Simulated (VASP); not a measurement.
Here is the system:

```
TlI
1.0
    2.36827    -6.73322     0.00000
    2.36827     6.73322     0.00000
    0.00000     0.00000     5.28953
Tl I
2 2
Direct
  0.38355   0.61645   0.75000
  0.61645   0.38355   0.25000
  0.13368   0.86632   0.75000
  0.86632   0.13368   0.25000
```

The numbers are results of PBE GGA, VASP's PBE PAW potentials (set 64) (plane waves; VASP 6.6.1), not measurements. Run with 400 eV cut-off, 4×4×4 Γ-centred mesh, Gaussian smearing of 0.050 eV, potentials Tl_d I.

Question: Predict the energy per atom (σ→0).

Answer: 
```json
{
 "energy per atom (σ→0)": "-2.533 eV/atom"
}
```

The structure comes from a computed database's TlI entry (Cmcm); how it stands against other phases isn't given here. It was relaxed first, which changed the volume by +5 %.
